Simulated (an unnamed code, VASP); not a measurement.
## One calculation of Be3NF3, two programs

Contents of INCAR:

```
SYSTEM = Be3NF3
PREC = Accurate
ENCUT = 520
EDIFF = 1E-7
ISMEAR = 0
SIGMA = 0.1
LREAL = .FALSE.
LASPH = .TRUE.
NELM = 100
ALGO = Fast
ISIF = 2
LWAVE = .FALSE.
LCHARG = .FALSE.
GGA = PE
NBANDS = 25
```

KPOINTS

```
regular mesh
0
G
  6 6 6
  0 0 0
```

File POSCAR:

```
Be3NF3
1.0
    3.5312962406      0.0000000000      0.0000000000
    0.0000000000      3.5312962406      0.0000000000
    0.0000000000      0.0000000000      3.5312962406
Be N F
3 1 3
Direct
    0.0000000000      0.5000000000      0.5000000000
    0.5000000000      0.0000000000      0.5000000000
    0.5000000000      0.5000000000      0.0000000000
    0.5000000000      0.5000000000      0.5000000000
    0.5000000000      0.0000000000      0.0000000000
    0.0000000000      0.5000000000      0.0000000000
    0.0000000000      0.0000000000      0.5000000000
```

Input for the unnamed code:

```yaml
crystal:
  lattice:
    - [3.5312962406, 0.0, 0.0]
    - [0.0, 3.5312962406, 0.0]
    - [0.0, 0.0, 3.5312962406]
  atoms:
    - { symbol: Be, position: [0.0, 0.5, 0.5] }
    - { symbol: Be, position: [0.5, 0.0, 0.5] }
    - { symbol: Be, position: [0.5, 0.5, 0.0] }
    - { symbol: "N", position: [0.5, 0.5, 0.5] }
    - { symbol: F, position: [0.5, 0.0, 0.0] }
    - { symbol: F, position: [0.0, 0.5, 0.0] }
    - { symbol: F, position: [0.0, 0.0, 0.5] }
basis:
  ecutwfc: 420
kpoints:
  mp_grid: { grid: [6, 6, 6] }
hamiltonian:
  xc: pbe
scf:
  occupations: { method: gaussian, width: 0.1 }
output:
  forces: true
  stress: true
  eigenvalues: true
```

The cell comes from a database or a generator and needn't be the stable form of this composition.

Alike in both runs: task single point; functional PBE; k mesh 6 × 6 × 6; occupations gaussian, width 0.1 eV; no spin polarisation.

```csv
,VASP,unnamed code
version,VASP 6.6.1,unnamed code
potentials or method,"VASP PAW PBE potentials, release 64 (Be, N, F)","scalar-relativistic, plane waves, PAW"
plane-wave cutoff (eV),520,420
valence electrons in the cell,32,32
```

```tsv
	VASP	unnamed code	unnamed code less VASP
gap on the k mesh at the Fermi level (eV)	7.04	7.06	+0.019
least direct gap on the mesh (eV)	7.04	7.06	+0.019
pressure (GPa)	27.3	27.2	-0.11
```

The functional is the same, so the differences come from potentials, cutoffs and numerics.

Caveats: so large a pressure means that the cell lies far from this level's equilibrium, or that cutoff or potentials fall short (VASP). Expect the measured gap to be larger: semilocal functionals such as PBE lack the derivative discontinuity. A k mesh can miss the band edges.
